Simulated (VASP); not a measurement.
# C₂H₄O₂: training a force field on the fly

C₂H₄O₂, molecule in box, 8 atoms in the cell. PBE, machine-learned force field trained on the fly; PAW potentials O, C, H (PBE set).

## Input

INCAR.step1:
```
  PREC = Normal
  ENCUT = 400
  EDIFF = 1E-5
  LREAL = False
  ALGO = Fast
  NELMIN = 4
  NELM = 100
  ISYM = 0
  ISMEAR = 0
  SIGMA = 0.05
  LWAVE = False
  LCHARG = False
  IBRION = 0
  ISIF = 2
  TEBEG = 300
  POTIM = 0.7
  RANDOM_SEED = 406521 0 0
  MDALGO = 1
  ANDERSEN_PROB = 0.1
  NSW = 160
  ML_LMLFF = True
  ML_MODE = train
  ML_CTIFOR = 1E-6
  ML_WTSIF = 1E-10
  ML_NMDINT = 1
  ML_ICRITERIA = 0
```

INCAR.step2:
```
  PREC = Normal
  ENCUT = 400
  EDIFF = 1E-5
  LREAL = False
  ALGO = Fast
  NELMIN = 4
  NELM = 100
  ISYM = 0
  ISMEAR = 0
  SIGMA = 0.05
  LWAVE = False
  LCHARG = False
  IBRION = 0
  ISIF = 2
  TEBEG = 180
  POTIM = 0.7
  RANDOM_SEED = 601856 0 0
  MDALGO = 3
  LANGEVIN_GAMMA = 10 10 10
  NSW = 2000
  TEEND = 375
  ML_LMLFF = True
  ML_MODE = train
  ML_CTIFOR = 0.02
  ML_WTSIF = 1E-10
  ML_NMDINT = 2
```

INCAR.step3:
```
  PREC = Normal
  ENCUT = 400
  EDIFF = 1E-5
  LREAL = False
  ALGO = Fast
  NELMIN = 4
  NELM = 100
  ISYM = 0
  ISMEAR = 0
  SIGMA = 0.05
  LWAVE = False
  LCHARG = False
  ML_LMLFF = True
  ML_MODE = refit
```

INCAR.step4:
```
  PREC = Normal
  ENCUT = 400
  ISYM = 0
  ISMEAR = 0
  SIGMA = 0.05
  LWAVE = False
  LCHARG = False
  ML_LMLFF = True
  ML_MODE = run
  NWRITE = 2
  IBRION = -1
  NSW = 0
```

INCAR.step5:
```
  PREC = Normal
  ENCUT = 400
  EDIFF = 1E-5
  LREAL = False
  ALGO = Fast
  NELMIN = 4
  NELM = 100
  ISYM = 0
  ISMEAR = 0
  SIGMA = 0.05
  LWAVE = False
  LCHARG = False
```

INCAR.step6:
```
  PREC = Normal
  ENCUT = 400
  ISYM = 0
  ISMEAR = 0
  SIGMA = 0.05
  LWAVE = False
  LCHARG = False
  ML_LMLFF = True
  ML_MODE = run
  NWRITE = 0
  IBRION = 2
  NSW = 300
  EDIFFG = -2E-4
  ISIF = 2
```

KPOINTS:
```
k-points
0
Gamma
  1 1 1
```

POSCAR.step1:
```
H2CO
1.0
    9.0000000000      0.0000000000      0.0000000000
    0.0000000000      8.5000000000      0.0000000000
    0.0000000000      0.0000000000      9.0000000000
O C H
2 2 4
Direct
    0.4289611200      0.4764882300      0.3518055500
    0.4166833300      0.4068058800      0.6401833300
    0.5248944500      0.5325941200      0.4282833300
    0.5314166700      0.5030882400      0.5920944500
    0.6128500000      0.6087000000      0.3809277800
    0.6409833300      0.4515235300      0.6169166600
    0.5292500000      0.6182882400      0.6481944500
    0.3590166700      0.3817117600      0.5524166600
```

Commands (each step's output is kept before the next begins):
```
cat potpaw_PBE.64/O/POTCAR potpaw_PBE.64/C/POTCAR potpaw_PBE.64/H/POTCAR > POTCAR
cp INCAR.step1 INCAR
cp POSCAR.step1 POSCAR
mpirun -np 4 vasp_gam > vasp.out
cp ML_ABN ../ML_AB
cp CONTCAR POSCAR
cp ../ML_AB ML_AB
cp INCAR.step2 INCAR
mpirun -np 4 vasp_gam > vasp.out
cp ML_ABN ../ML_AB
cp CONTCAR POSCAR
cp ../ML_AB ML_AB
cp INCAR.step3 INCAR
mpirun -np 4 vasp_gam > vasp.out
cp ML_FFN ../ML_FF
cp ../ML_FF ML_FF
rm ML_AB
cp INCAR.step4 INCAR
mpirun -np 4 vasp_gam > vasp.out
cp INCAR.step5 INCAR
mpirun -np 4 vasp_gam > vasp.out
cp INCAR.step6 INCAR
mpirun -np 4 vasp_gam > vasp.out
cp CONTCAR ../POSCAR.min
cp CONTCAR POSCAR
cp INCAR.step5 INCAR
mpirun -np 4 vasp_gam > vasp.out
cp INCAR.step4 INCAR
mpirun -np 4 vasp_gam > vasp.out
```

## Result

- Force error of the fit (eV/Å): 0.026
- Energy error of the fit (eV/atom): 0.0008

The training runs are MD at 180 to 375 K, 1.5 ps in all.

Between the relaxed minimum and a frame of the training run, the force field gives 0.347 eV and DFT 0.332 eV.

ML_LOGFILE.step1:
```
# STATUS This line describes the overall status of each step.
# STATUS
# STATUS nstep ..... MD time step or input structure counter
# STATUS state ..... One-word description of step action
# STATUS             - "accurate"  (1) : Errors are low, force field is used
# STATUS             - "threshold" (2) : Errors exceeded threshold, structure is sampled from ab initio
# STATUS             - "learning"  (3) : Stored configurations are used for training force field
# STATUS             - "critical"  (4) : Errors are high, ab initio sampling and learning is enforced
# STATUS             - "predict"   (5) : Force field is used in prediction mode only, no error checking
# STATUS             - "predfast"  (6) : Prediction mode only, no error checking, no error estimates
# STATUS             - "interval"  (7) : Errors exceeded threshold, but too close to last sampling (ML_NMDINT)
# STATUS is ........ Integer representation of above one-word description (integer in parenthesis)
# STATUS doabin .... Perform ab initio calculation (T/F)
# STATUS iff ....... Force field available (T/F, False after startup hints to possible convergence problems)
[... 34 lines left out ...]
BEEF                  157   1.02986444E-05   1.23102228E-02   6.07566264E-03   1.00000000E-06   1.13674657E-01   5.96868473E-02
BEEF                  158   9.87151003E-06   1.15499166E-02   5.72297708E-03   1.00000000E-06   1.15379420E-01   5.99946891E-02
BEEF                  159   9.00328283E-06   1.06048042E-02   5.25881111E-03   1.00000000E-06   1.16050518E-01   5.93951698E-02
BEEF                  160   8.25875456E-06   1.01736574E-02   4.93546266E-03   1.00000000E-06   1.14646503E-01   5.84318809E-02
ERR                   157   2.00750886E-04   1.74249469E-02   2.72958610E+00
ERR                   158   2.02804412E-04   1.75560708E-02   2.75034361E+00
ERR                   159   2.00022543E-04   1.75437478E-02   2.74919605E+00
ERR                   160   1.96802442E-04   1.75099548E-02   2.71666554E+00
```

ML_LOGFILE.step2:
```
# STATUS This line describes the overall status of each step.
# STATUS
# STATUS nstep ..... MD time step or input structure counter
# STATUS state ..... One-word description of step action
# STATUS             - "accurate"  (1) : Errors are low, force field is used
# STATUS             - "threshold" (2) : Errors exceeded threshold, structure is sampled from ab initio
# STATUS             - "learning"  (3) : Stored configurations are used for training force field
# STATUS             - "critical"  (4) : Errors are high, ab initio sampling and learning is enforced
# STATUS             - "predict"   (5) : Force field is used in prediction mode only, no error checking
# STATUS             - "predfast"  (6) : Prediction mode only, no error checking, no error estimates
# STATUS             - "interval"  (7) : Errors exceeded threshold, but too close to last sampling (ML_NMDINT)
# STATUS is ........ Integer representation of above one-word description (integer in parenthesis)
# STATUS doabin .... Perform ab initio calculation (T/F)
# STATUS iff ....... Force field available (T/F, False after startup hints to possible convergence problems)
[... 34 lines left out ...]
BEEF                 1997   1.49953676E-05   1.13324511E-02   5.59285016E-03   1.33052528E-02   7.13248805E-02   4.15650817E-02
BEEF                 1998   1.69786094E-05   1.21922592E-02   6.15140202E-03   1.33052528E-02   7.65560811E-02   4.41894414E-02
BEEF                 1999   1.86586654E-05   1.30256059E-02   6.54512101E-03   1.33052528E-02   8.02630673E-02   4.62080400E-02
BEEF                 2000   1.58543915E-05   1.22135404E-02   6.06054841E-03   1.32208184E-02   7.68523152E-02   4.46765179E-02
ERR                  1943   1.80475072E-04   2.08970064E-02   2.94046024E+00
ERR                  1963   1.83942353E-04   2.11078535E-02   2.93121975E+00
ERR                  1983   1.89508839E-04   2.10519199E-02   2.91021926E+00
ERR                  2000   1.89408593E-04   2.09275729E-02   2.90356649E+00
```

ML_LOGFILE.step3:
```
# STATUS This line describes the overall status of each step.
# STATUS
# STATUS nstep ..... MD time step or input structure counter
# STATUS state ..... One-word description of step action
# STATUS             - "accurate"  (1) : Errors are low, force field is used
# STATUS             - "threshold" (2) : Errors exceeded threshold, structure is sampled from ab initio
# STATUS             - "learning"  (3) : Stored configurations are used for training force field
# STATUS             - "critical"  (4) : Errors are high, ab initio sampling and learning is enforced
# STATUS             - "predict"   (5) : Force field is used in prediction mode only, no error checking
# STATUS             - "predfast"  (6) : Prediction mode only, no error checking, no error estimates
# STATUS             - "interval"  (7) : Errors exceeded threshold, but too close to last sampling (ML_NMDINT)
# STATUS is ........ Integer representation of above one-word description (integer in parenthesis)
# STATUS doabin .... Perform ab initio calculation (T/F)
# STATUS iff ....... Force field available (T/F, False after startup hints to possible convergence problems)
[... 20 lines left out ...]
# BEEF bee_ave_stress ... Bayesian error estimate of stresses (average) (kB)
# BEEF              nstep       bee_energy    bee_max_force    bee_ave_force        threshold   bee_max_stress   bee_ave_stress
# BEEF                  2                3                4                5                6                7                8
# SPRSC This line shows the results of sparsification regarding the number
# SPRSC of reference structures and local reference configurations.
# SPRSC
STATUS                  0  learning  3      T      F         0         0
STATUS                  1  accurate  1      F      T         1         1
SPRSC                   0       613       613 O        397       397 C        387       387 H        717       717
ERR                     0   8.10965244E-04   2.61278641E-02   2.32266567E-01
```

Limits: the nuclei move classically; the refit leaves out ML_WTSIF, which the training sets, so it also fits the stress of the vacuum and its force errors grow; set it there too.

VASP 6.6.1 took 942 s on 4 cores (Intel Xeon 6975P-C (Granite Rapids)), a shared host.
